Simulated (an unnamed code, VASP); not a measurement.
# AlRh (Al-Rh stack, (100) layers) in two plane-wave programs, part 2 of 2

One calculation is typed for both programs; each brings its own data sets. How far apart do they land? The cell is taken from a series of runs on this material, whose earlier steps may have relaxed, scaled, displaced or heated it; both programs get it as it stands.

VASP 6.6.1 and the unnamed code.

So far: The starting structure; the unnamed code: zone-centre phonons, PBEsol.

## (3) VASP: zone-centre phonons, PBEsol

Level of this step: PBEsol; plane waves and PAW (Al, Rh_pv) (VASP).

The same cell, functional, mesh and smearing now go to VASP, with its own data sets.

Lines of VASP's logs that name or quote its potential files are left out.

INCAR

```
SYSTEM = AlRh
PREC = Accurate
ENCUT = 500
EDIFF = 1E-08
NELM = 120
ISMEAR = 1
SIGMA = 0.2
LREAL = .FALSE.
ALGO = Normal
GGA = PS
NBANDS = 15
LASPH = .TRUE.
LORBIT = 11
LWAVE = .FALSE.
LCHARG = .FALSE.
ISIF = 2
IBRION = 8
GGA_COMPAT = .FALSE.
NELMDL = -8
KPAR = 2
```

POSCAR

```
AlRh
1.0
    3.0354590324      0.0000000000      0.0000000000
    0.0000000000      3.0354590324      0.0000000000
    0.0000000000      0.0000000000     27.5999999560
Al Rh
1 1
Direct
    0.0000000000      0.0000000000      0.2158984667
    0.5000000000      0.5000000000      0.2514928384
```

KPOINTS

```
Automatic mesh
0
Gamma
6 6 1
0 0 0
```

PAW data sets: Al and Rh_pv (PBE family, release 64).

On the command line:

```bash
$ mpirun -np 2 vasp_std
```

Numbers of over 12 decimals in the logs are rounded to 6 here.

What it wrote:

```text
[banner, memory and clock lines left out]
running    2 mpi-ranks, on    1 nodes
 distrk:  each k-point on    1 cores,    2 groups
 distr:  one band on    1 cores,    1 groups

 POSCAR found type information on POSCAR AlRh
 POSCAR found :  2 types and       2 ions
|                                                                             |
|               ----> ADVICE to this user running VASP <----                  |
|                                                                             |
|     You enforced a specific xc type in the INCAR file but a different       |
|     [... a line on the potential file left out ...]
|     I HOPE YOU KNOW WHAT YOU ARE DOING!                                     |
|                                                                             |

 LDA part: xc-table for (Slater+PW92), standard interpolation
 POSCAR, INCAR and KPOINTS ok, starting setup
 FFT: planning ... GRIDC
 FFT: planning ... GRID_SOFT
 FFT: planning ... GRID
 WAVECAR not read
 entering main loop
       N       E                     dE             d eps       ncg     rms          rms(c)
DAV:   1     0.750599975888E+02    0.75060E+02   -0.89174E+03   412   0.828E+02
DAV:   2    -0.913694570824E+01   -0.84197E+02   -0.79370E+02   391   0.193E+02
DAV:   3    -0.128104609974E+02   -0.36735E+01   -0.36342E+01   384   0.363E+01
DAV:   4    -0.128666264322E+02   -0.56165E-01   -0.56139E-01   434   0.492E+00
DAV:   5    -0.128676479076E+02   -0.10215E-02   -0.10214E-02   387   0.472E-01
DAV:   6    -0.128676750646E+02   -0.27157E-04   -0.27157E-04   471   0.729E-02
DAV:   7    -0.128676757145E+02   -0.64988E-06   -0.64954E-06   415   0.783E-03
DAV:   8    -0.128676757535E+02   -0.38940E-07   -0.39149E-07   447   0.155E-03    0.749E+00
DAV:   9    -0.119888835481E+02    0.87879E+00   -0.11192E+00   335   0.931E+00    0.266E+00
DAV:  10    -0.117536626336E+02    0.23522E+00   -0.36287E-01   363   0.378E+00    0.154E+00
DAV:  11    -0.117151170355E+02    0.38546E-01   -0.12561E-01   384   0.310E+00    0.355E-01
DAV:  12    -0.117080159163E+02    0.71011E-02   -0.58250E-03   370   0.623E-01    0.166E-01
DAV:  13    -0.117047695734E+02    0.32463E-02   -0.23015E-03   395   0.265E-01    0.690E-02
DAV:  14    -0.117049687674E+02   -0.19919E-03   -0.10743E-03   356   0.179E-01    0.355E-02
[...]
DAV:  22    -0.117074268273E+02   -0.14329E-04   -0.10290E-06   377   0.167E-03    0.383E-04
DAV:  23    -0.117074314053E+02   -0.45781E-05   -0.14046E-07   344   0.784E-04    0.143E-04
DAV:  24    -0.117074338056E+02   -0.24003E-05   -0.15230E-07   336   0.623E-04    0.746E-05
DAV:  25    -0.117074343121E+02   -0.50646E-06   -0.14130E-08   297   0.196E-04    0.287E-05
DAV:  26    -0.117074344663E+02   -0.15421E-06   -0.29502E-09   304   0.115E-04    0.150E-05
DAV:  27    -0.117074345165E+02   -0.50234E-07    0.17340E-10   262   0.725E-05    0.875E-06
DAV:  28    -0.117074345387E+02   -0.22155E-07    0.46548E-10   262   0.406E-05    0.585E-06
DAV:  29    -0.117074345424E+02   -0.36616E-08    0.10618E-09   283   0.276E-05
   1 F= -.11707435E+02 E0= -.11710104E+02  d E =0.800724E-02
 Linear response reoptimize wavefunctions to high precision
DAV:   1    -0.117074345435E+02   -0.11473E-08    0.10833E-09   283   0.182E-05
DAV:   2    -0.117074345435E+02    0.40018E-10    0.11635E-09   290   0.753E-06
DAV:   3    -0.117074345436E+02   -0.11278E-09    0.11426E-09   269   0.473E-06
 Linear response DOF=           4
 Linear response progress:
  Degree of freedom:   1/  4
       N       E                     dE             d eps       ncg     rms          rms(c)
RMM:   1    -0.622610545767E-02   -0.62261E-02    0.41228E-03   919   0.126E+00
RMM:   2    -0.595549692068E-02    0.27061E-03   -0.82869E-04   764   0.191E-01    0.702E-02
RMM:   3    -0.589206971682E-02    0.63427E-04   -0.16476E-04   735   0.903E-02    0.361E-02
RMM:   4    -0.593644257784E-02   -0.44373E-04   -0.99589E-05   800   0.614E-02    0.747E-03
RMM:   5    -0.593232937120E-02    0.41132E-05   -0.42916E-06   782   0.173E-02    0.236E-03
RMM:   6    -0.593115063165E-02    0.11787E-05   -0.37174E-07   842   0.539E-03    0.128E-03
RMM:   7    -0.592997253367E-02    0.11781E-05    0.27867E-08   804   0.186E-03    0.539E-04
RMM:   8    -0.593001617136E-02   -0.43638E-07   -0.92087E-08   801   0.100E-03    0.186E-04
RMM:   9    -0.593018050601E-02   -0.16433E-06    0.16311E-08   867   0.322E-04    0.132E-04
RMM:  10    -0.593018564722E-02   -0.51412E-08   -0.10606E-08   784   0.180E-04    0.357E-05
 first order change of Fermi-energy   0.21456E-03
 force on displaced ion       1 direction 1 :  -9.707   0.000   0.001
 Linear response progress:
  Degree of freedom:   2/  4
       N       E                     dE             d eps       ncg     rms          rms(c)
RMM:   1    -0.163903884897E-01   -0.16390E-01    0.42503E-03   702   0.726E-01
RMM:   2    -0.160035906426E-01    0.38680E-03   -0.66250E-04   503   0.134E-01    0.922E-02
RMM:   3    -0.159420498477E-01    0.61541E-04   -0.55492E-04   499   0.149E-01    0.851E-02
RMM:   4    -0.158643862743E-01    0.77664E-04   -0.10794E-04   486   0.836E-02    0.420E-02
RMM:   5    -0.158230203239E-01    0.41366E-04   -0.16178E-05   512   0.308E-02    0.628E-03
RMM:   6    -0.158123730644E-01    0.10647E-04   -0.25097E-06   505   0.129E-02    0.435E-03
RMM:   7    -0.158070644212E-01    0.53086E-05   -0.24113E-07   547   0.318E-03    0.268E-03
RMM:   8    -0.158034025393E-01    0.36619E-05   -0.80736E-08   511   0.137E-03    0.342E-04
RMM:   9    -0.158038933449E-01   -0.49081E-06   -0.10683E-08   529   0.525E-04    0.231E-04
RMM:  10    -0.158045274995E-01   -0.63415E-06   -0.14821E-08   511   0.395E-04    0.270E-04
RMM:  11    -0.158047855515E-01   -0.25805E-06   -0.49055E-09   524   0.160E-04    0.788E-05
RMM:  12    -0.158050531639E-01   -0.26761E-06   -0.14559E-08   550   0.202E-04    0.379E-05
RMM:  13    -0.158051726781E-01   -0.11951E-06   -0.31708E-09   542   0.100E-04    0.370E-05
RMM:  14    -0.158051921643E-01   -0.19486E-07   -0.43923E-10   561   0.667E-05    0.146E-05
RMM:  15    -0.158051677292E-01    0.24435E-07    0.34063E-09   553   0.435E-05    0.511E-06
RMM:  16    -0.158051633152E-01    0.44140E-08    0.14916E-09   555   0.322E-05    0.609E-06
 first order change of Fermi-energy   0.33522E+00
 force on displaced ion       1 direction 3 :   0.000   0.000  -7.627
 Linear response progress:
  Degree of freedom:   3/  4
       N       E                     dE             d eps       ncg     rms          rms(c)
RMM:   1    -0.369664766962E+00   -0.36966E+00    0.25956E+01   503   0.843E+01
RMM:   2    -0.506516199272E+00   -0.13685E+00   -0.16575E-01   710   0.346E+00    0.130E-01
RMM:   3    -0.507926805324E+00   -0.14106E-02   -0.32115E-03   812   0.439E-01    0.766E-02
RMM:   4    -0.507883065912E+00    0.43739E-04   -0.34466E-04   813   0.150E-01    0.137E-02
RMM:   5    -0.507829233108E+00    0.53833E-04   -0.43330E-05   899   0.438E-02    0.868E-03
RMM:   6    -0.507785883373E+00    0.43350E-04   -0.59281E-06   858   0.170E-02    0.149E-03
RMM:   7    -0.507782176847E+00    0.37065E-05   -0.52334E-07   909   0.487E-03    0.946E-04
RMM:   8    -0.507781653334E+00    0.52351E-06   -0.18436E-06   871   0.213E-03    0.412E-04
RMM:   9    -0.507782675368E+00   -0.10220E-05   -0.20507E-06   884   0.131E-03    0.124E-04
RMM:  10    -0.507784246346E+00   -0.15710E-05   -0.14684E-06   962   0.649E-04    0.780E-05
RMM:  11    -0.507784941929E+00   -0.69558E-06   -0.98121E-07   897   0.364E-04    0.241E-05
RMM:  12    -0.507785287195E+00   -0.34527E-06   -0.10122E-06   947   0.242E-04    0.686E-06
RMM:  13    -0.507785324473E+00   -0.37278E-07   -0.62798E-07   988   0.174E-04    0.361E-06
RMM:  14    -0.507785323164E+00    0.13091E-08   -0.51980E-07   967   0.138E-04    0.224E-06
[...]
RMM:  26    -0.507785358133E+00   -0.33291E-08   -0.12282E-07   627   0.880E-05    0.423E-07
RMM:  27    -0.507785358964E+00   -0.83138E-09   -0.12118E-07   597   0.879E-05    0.379E-07
RMM:  28    -0.507785359633E+00   -0.66887E-09   -0.12049E-07   595   0.877E-05    0.343E-07
RMM:  29    -0.507785359836E+00   -0.20314E-09   -0.11930E-07   587   0.876E-05    0.327E-07
RMM:  30    -0.507785360287E+00   -0.45136E-09   -0.11912E-07   600   0.876E-05    0.288E-07
RMM:  31    -0.507785360508E+00   -0.22071E-09   -0.11813E-07   585   0.875E-05    0.274E-07
RMM:  32    -0.507785360573E+00   -0.64745E-10   -0.11842E-07   564   0.875E-05    0.264E-07
RMM:  33    -0.507785360922E+00   -0.34889E-09   -0.11736E-07   576   0.875E-05    0.245E-07
 first order change of Fermi-energy  -0.67435E-03
 force on displaced ion       2 direction 1 :  -9.699   0.000   0.002
 Linear response progress:
  Degree of freedom:   4/  4
       N       E                     dE             d eps       ncg     rms          rms(c)
RMM:   1    -0.467011530425E+00   -0.46701E+00    0.27984E+01   313   0.846E+01
RMM:   2    -0.605198028975E+00   -0.13819E+00   -0.17292E-01   457   0.354E+00    0.156E-01
RMM:   3    -0.606154817033E+00   -0.95679E-03   -0.39615E-03   475   0.501E-01    0.997E-02
RMM:   4    -0.605954476886E+00    0.20034E-03   -0.81323E-04   525   0.248E-01    0.625E-02
RMM:   5    -0.605837974139E+00    0.11650E-03   -0.15636E-04   538   0.106E-01    0.172E-02
RMM:   6    -0.605777122184E+00    0.60852E-04   -0.20508E-05   551   0.336E-02    0.908E-03
RMM:   7    -0.605771096043E+00    0.60261E-05   -0.53076E-06   552   0.177E-02    0.162E-03
RMM:   8    -0.605771937829E+00   -0.84179E-06   -0.99802E-07   577   0.527E-03    0.822E-04
RMM:   9    -0.605773791889E+00   -0.18541E-05   -0.14834E-06   550   0.258E-03    0.349E-04
RMM:  10    -0.605774440943E+00   -0.64905E-06   -0.77709E-07   569   0.149E-03    0.224E-04
RMM:  11    -0.605777179346E+00   -0.27384E-05   -0.48684E-07   548   0.118E-03    0.144E-04
RMM:  12    -0.605777002648E+00    0.17670E-06   -0.33708E-07   584   0.657E-04    0.791E-05
RMM:  13    -0.605776705740E+00    0.29691E-06   -0.18244E-07   564   0.485E-04    0.479E-05
RMM:  14    -0.605776669208E+00    0.36532E-07   -0.13876E-07   582   0.302E-04    0.334E-05
RMM:  15    -0.605776648037E+00    0.21171E-07   -0.85030E-08   572   0.257E-04    0.127E-05
RMM:  16    -0.605776646828E+00    0.12099E-08   -0.11694E-07   581   0.185E-04    0.965E-06
RMM:  17    -0.605776665050E+00   -0.18223E-07   -0.10938E-07   568   0.149E-04    0.445E-06
RMM:  18    -0.605776655371E+00    0.96791E-08   -0.75491E-08   570   0.128E-04    0.263E-06
 first order change of Fermi-energy  -0.33416E+00
 force on displaced ion       2 direction 3 :   0.000  -0.000  -7.629
 Linear response finished
```

OUTCAR, selected parts (step 3):

```text
ion  position               nearest neighbor table
   1  0.000  0.000  0.216-   2 2.36   2 2.36   2 2.36   2 2.36
   2  0.500  0.500  0.251-   1 2.36   1 2.36   1 2.36   1 2.36

  LATTYP: Found a simple tetragonal cell.
 ALAT       =     3.0354590324
 C/A-ratio  =     9.0925292226

 Subroutine GETGRP returns: Found  8 space group operations
 (whereof  8 operations were pure point group operations)

The static configuration has the point symmetry C_4v.

 Found     10 irreducible k-points:

   k-points           NKPTS =     10   k-points in BZ     NKDIM =     10   number of bands    NBANDS=     15

   dimension x,y,z NGX =    24 NGY =   24 NGZ =  210
   dimension x,y,z NGXF=    48 NGYF=   48 NGZF=  420

   ENCUT  =  500.0 eV  36.75 Ry    6.06 a.u.   5.53  5.53 50.32*2*pi/ulx,y,z

   NELECT =      18.0000    total number of electrons

 k-points in reciprocal lattice and weights: Automatic mesh
   0.00000000  0.00000000  0.00000000       0.028
   0.16666667  0.00000000  0.00000000       0.111
   0.33333333  0.00000000  0.00000000       0.111
   0.50000000  0.00000000  0.00000000       0.056
   0.16666667  0.16666667  0.00000000       0.111
   0.33333333  0.16666667  0.00000000       0.222
   0.50000000  0.16666667  0.00000000       0.111
   0.33333333  0.33333333  0.00000000       0.111
   0.50000000  0.33333333  0.00000000       0.111
   0.50000000  0.50000000  0.00000000       0.028

 average (electrostatic) potential at core
       1 -82.4892       2 -84.2177

  Total       -0.2394880     -0.2394880      0.2493923      0.0000000      0.0000000      0.0000000
  in kB       -1.5088171     -1.5088171      1.5712156      0.0000000      0.0000000      0.0000000
  external PRESSURE =      -0.4821395 kB  Pullay stress =       0.0000000 kB

  energy-cutoff  :      500.00
  volume of cell :      254.31
      direct lattice vectors                 reciprocal lattice vectors
     3.035459032  0.000000000  0.000000000     0.329439465  0.000000000  0.000000000
     0.000000000  3.035459032  0.000000000     0.000000000  0.329439465  0.000000000
     0.000000000  0.000000000 27.599999956     0.000000000  0.000000000  0.036231884

 POSITION                                       TOTAL-FORCE (eV/Angst)
 -----------------------------------------------------------------------------------
      0.00000      0.00000      5.95880         0.000000     -0.000000     -0.264184
      1.51773      1.51773      6.94120         0.000000      0.000000      0.264184
 -----------------------------------------------------------------------------------
    total drift:                                0.000000     -0.000000      0.000217

 Eigenvectors and eigenvalues of the dynamical matrix
 ----------------------------------------------------

   1 f  =   10.533683 THz    66.185080 2PiTHz  351.365832 cm-1    43.563791 meV
             X         Y         Z           dx          dy          dz
      0.000000  0.000000  5.958798    -0.890174   -0.000000   -0.000000
      1.517730  1.517730  6.941202     0.455621    0.000000    0.000000

   2 f  =   10.533683 THz    66.185080 2PiTHz  351.365832 cm-1    43.563791 meV
             X         Y         Z           dx          dy          dz
      0.000000  0.000000  5.958798    -0.000000    0.890174    0.000000
      1.517730  1.517730  6.941202    -0.000000   -0.455621   -0.000000

   3 f  =    9.338557 THz    58.675886 2PiTHz  311.500743 cm-1    38.621153 meV
             X         Y         Z           dx          dy          dz
      0.000000  0.000000  5.958798     0.000000    0.000000   -0.890074
      1.517730  1.517730  6.941202    -0.000000    0.000000    0.455816

   4 f/i=    0.000479 THz     0.003012 2PiTHz    0.015991 cm-1     0.001983 meV
             X         Y         Z           dx          dy          dz
      0.000000  0.000000  5.958798    -0.000000   -0.000000    0.455816
      1.517730  1.517730  6.941202     0.000000   -0.000000    0.890074

   5 f/i=    0.001774 THz     0.011147 2PiTHz    0.059177 cm-1     0.007337 meV
             X         Y         Z           dx          dy          dz
      0.000000  0.000000  5.958798    -0.455621   -0.000000   -0.000000
      1.517730  1.517730  6.941202    -0.890174    0.000000    0.000000

   6 f/i=    0.001774 THz     0.011147 2PiTHz    0.059177 cm-1     0.007337 meV
             X         Y         Z           dx          dy          dz
      0.000000  0.000000  5.958798    -0.000000   -0.455621   -0.000000
      1.517730  1.517730  6.941202    -0.000000   -0.890174   -0.000000

 ELASTIC MODULI CONTR FROM IONIC RELAXATION (kBar)
 Direction    XX          YY          ZZ          XY          YZ          ZX
 --------------------------------------------------------------------------------
 XX        -133.2689   -133.2689    -75.8436      0.0000     -0.0000      0.0000
 YY        -133.2689   -133.2689    -75.8436      0.0000     -0.0000      0.0000
 ZZ         -75.8436    -75.8436    -43.1627      0.0000     -0.0000      0.0000
 XY           0.0000      0.0000      0.0000      0.0000      0.0000      0.0000
 YZ          -0.0000     -0.0000     -0.0000      0.0000    -47.5656     -0.0000
 ZX           0.0000      0.0000      0.0000      0.0000     -0.0000    -52.2686
 --------------------------------------------------------------------------------
```

Energies printed during the response cycles are not total energies of the cell. The PAW data sets were made with PBE, which is usual practice but a small mismatch for other functionals.

## (4) Differences

Known differences besides the potentials themselves: the unnamed code cuts the interaction across the vacuum, VASP repeats the sheet without a dipole correction; VASP's run holds the zone centre alone; the data sets hold 20 valence electrons in the unnamed code (on its PAW soft_1 files) and 18 in VASP; the cutoff is 420 eV in the unnamed code and 500 eV in VASP; the unnamed code makes its cores anew for this functional, VASP keeps those of its PBE data sets. Total energies have different zeros and are not compared.

The two programs side by side:

```tsv
quantity	unnamed code	VASP	difference
optical mode 1 (cm⁻¹)	310.7	311.5	-0.26 %
optical mode 2 to 3 (cm⁻¹)	348.6	351.4	-0.78 %
```

Modes are paired by rising frequency, not by their patterns, so a pair may set unlike modes beside each other; they are those without the splitting of longitudinal modes. Where the cell holds vacuum, a pressure given here is an average over it and none of the material.

## (5) Results

| Property | Result |
| --- | --- |
| r.m.s. difference of the optical zone-centre modes, each program's sorted by frequency (zone-centre phonons, PBEsol) | 2.3 cm⁻¹ |
| difference in optical mode 2 to 3 (zone-centre phonons, PBEsol) | -0.8 % |

What this shows: The r.m.s. difference of the optical zone-centre modes, each program's sorted by frequency is 2.3 cm⁻¹ (zone-centre phonons, PBEsol). The data sets hold unlike numbers of valence electrons (20 in the unnamed code and 18 in VASP), so part of the differences may come from the potentials. Among the rows given in per cent, the largest difference of the zone-centre phonons, PBEsol pair is in optical mode 2 to 3, -0.8 %. How closely two codes agree says nothing of how well the functional describes the real material.

[Lines on the potential files, build, host, timing and source positions are cut from VASP's logs without a mark.]

[Logs are printed without paths, hosts, clocks, repeated set-up lines and the standing remarks that a program may print on its own settings, such as how far it seeks lower states.]

[Hosts, paths, dates, database ids (printed as entryN), source tags and the programs' standing remarks are cut or masked in the printed files.]

[VASP runs that did not converge can be left out without a line of their own.]
